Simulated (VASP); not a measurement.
OSZICAR of a VASP run on K2S (antifluorite):

OSZICAR:
```
       N       E                     dE             d eps       ncg     rms          rms(c)
DAV:   1     0.122579453917E+03    0.12258E+03   -0.10457E+04   320   0.121E+03
DAV:   2    -0.237256656193E+02   -0.14631E+03   -0.14246E+03   376   0.333E+02
DAV:   3    -0.373717312437E+02   -0.13646E+02   -0.13575E+02   640   0.716E+01
DAV:   4    -0.380349281196E+02   -0.66320E+00   -0.66056E+00   448   0.165E+01
DAV:   5    -0.380641514397E+02   -0.29223E-01   -0.29221E-01   496   0.232E+00    0.900E+00
DAV:   6    -0.251394140784E+02    0.12925E+02   -0.29416E+01   488   0.303E+01    0.499E+00
DAV:   7    -0.250928386230E+02    0.46575E-01   -0.33895E+00   368   0.188E+01    0.429E+00
DAV:   8    -0.260349514352E+02   -0.94211E+00   -0.28600E+00   480   0.197E+01    0.342E+00
DAV:   9    -0.251154083207E+02    0.91954E+00   -0.16107E+00   320   0.155E+01    0.165E+00
DAV:  10    -0.249423765922E+02    0.17303E+00   -0.46945E-01   320   0.878E+00    0.120E+00
DAV:  11    -0.250014190055E+02   -0.59042E-01   -0.65582E-01   400   0.901E+00    0.772E-01
DAV:  12    -0.248915643965E+02    0.10985E+00   -0.27561E-01   336   0.739E+00    0.501E-01
DAV:  13    -0.249027250796E+02   -0.11161E-01   -0.62618E-02   496   0.269E+00    0.281E-01
DAV:  14    -0.249238241836E+02   -0.21099E-01   -0.30423E-02   400   0.169E+00    0.306E-01
DAV:  15    -0.249120477771E+02    0.11776E-01   -0.25728E-02   320   0.135E+00    0.241E-01
DAV:  16    -0.249121804746E+02   -0.13270E-03   -0.30050E-04   464   0.104E-01    0.231E-01
DAV:  17    -0.249147232548E+02   -0.25428E-02   -0.30279E-03   328   0.651E-01    0.214E-01
DAV:  18    -0.249123258386E+02    0.23974E-02   -0.62134E-03   320   0.759E-01    0.906E-02
DAV:  19    -0.249127316786E+02   -0.40584E-03   -0.42711E-04   448   0.210E-01    0.638E-02
DAV:  20    -0.249127904500E+02   -0.58771E-04   -0.23201E-04   360   0.151E-01    0.480E-02
DAV:  21    -0.249128041210E+02   -0.13671E-04   -0.26529E-05   416   0.497E-02    0.606E-02
DAV:  22    -0.249127882534E+02    0.15868E-04   -0.59851E-05   432   0.486E-02    0.786E-02
DAV:  23    -0.249128461624E+02   -0.57909E-04   -0.16503E-04   352   0.721E-02    0.118E-01
DAV:  24    -0.249128780129E+02   -0.31851E-04   -0.55019E-05   440   0.374E-02    0.151E-01
DAV:  25    -0.249128774656E+02    0.54733E-06   -0.25157E-06   424   0.976E-03    0.151E-01
DAV:  26    -0.249128821373E+02   -0.46717E-05   -0.89639E-07   368   0.873E-03    0.155E-01
DAV:  27    -0.249128819639E+02    0.17335E-06   -0.43666E-08   312   0.233E-03    0.155E-01
DAV:  28    -0.249127943476E+02    0.87616E-04   -0.45796E-05   352   0.430E-02    0.131E-01
DAV:  29    -0.249128444628E+02   -0.50115E-04   -0.69279E-06   352   0.279E-02    0.117E-01
DAV:  30    -0.249128149232E+02    0.29540E-04   -0.96578E-06   424   0.393E-02    0.102E-01
DAV:  31    -0.249128637726E+02   -0.48849E-04   -0.17714E-05   472   0.547E-02    0.117E-01
DAV:  32    -0.249128630494E+02    0.72321E-06   -0.57007E-07   416   0.633E-03    0.115E-01
DAV:  33    -0.249128583359E+02    0.47135E-05   -0.22809E-06   432   0.203E-02    0.921E-02
DAV:  34    -0.249128456783E+02    0.12658E-04   -0.75106E-06   432   0.238E-02    0.696E-02
DAV:  35    -0.249128350637E+02    0.10615E-04   -0.55407E-06   352   0.241E-02    0.398E-02
DAV:  36    -0.249128309346E+02    0.41291E-05   -0.20061E-06   320   0.116E-02    0.227E-02
DAV:  37    -0.249128274833E+02    0.34513E-05   -0.19092E-06   352   0.132E-02    0.126E-02
DAV:  38    -0.249128244480E+02    0.30352E-05   -0.25955E-06   272   0.111E-02    0.122E-02
DAV:  39    -0.249128261603E+02   -0.17122E-05   -0.18840E-06   368   0.121E-02    0.106E-02
DAV:  40    -0.249128266186E+02   -0.45832E-06   -0.73070E-07   304   0.871E-03    0.970E-03
DAV:  41    -0.249128277029E+02   -0.10843E-05   -0.27785E-07   272   0.587E-03    0.645E-03
DAV:  42    -0.249128285758E+02   -0.87295E-06   -0.23568E-07   336   0.484E-03    0.340E-03
DAV:  43    -0.249128287449E+02   -0.16910E-06   -0.12686E-07   240   0.305E-03    0.191E-03
DAV:  44    -0.249128284263E+02    0.31864E-06   -0.54311E-08   272   0.203E-03    0.164E-03
DAV:  45    -0.249128282156E+02    0.21070E-06   -0.28823E-08   208   0.192E-03    0.118E-03
DAV:  46    -0.249128282512E+02   -0.35551E-07   -0.14941E-08   208   0.116E-03
   1 F= -.24912828E+02 E0= -.24912828E+02  d E =-.110062E-16
```

Which electronic solver shows in the log?

It is blocked Davidson (ALGO = Normal, or the opening steps of other solvers). The INCAR had ALGO = Normal.

Can the final energy be trusted as converged?

The run converged. It stopped with EDIFF = 1E-7, NELM = 100 (MS2 meta-GGA, plane waves, VASP's PBE PAW potentials (set 64)).

The compound is K2S in the antifluorite structure. This cell is one point of a volume scan, at 0.97 of the reference volume.
